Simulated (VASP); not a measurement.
Here is the system:

```
CELL_PARAMETERS angstrom
      0.00000     2.39002     2.32775
      2.32157     0.00000     2.32775
      2.32157     2.39002     0.00000
ATOMIC_POSITIONS crystal
  B  0.00000 0.00000 0.00000
  As 0.23458 0.26542 0.26542
```

Computed with PBE GGA, VASP's PBE PAW potentials (set 64) (plane waves; VASP). Settings: 520 eV cut-off, 9×9×9 Γ-centred mesh, Gaussian smearing of 0.050 eV, potentials B As.

Q: Give the stress tensor in GPa (positive for a compressed cell).

A: 
```
14.39   0.00   0.00
 0.00   8.59  -4.51
 0.00  -4.51  14.50
```
The pressure is its mean diagonal, 12.50 GPa.

The compound is BAs in the zinc blende structure. The cell was not relaxed at this level, atoms are displaced from their ideal sites.
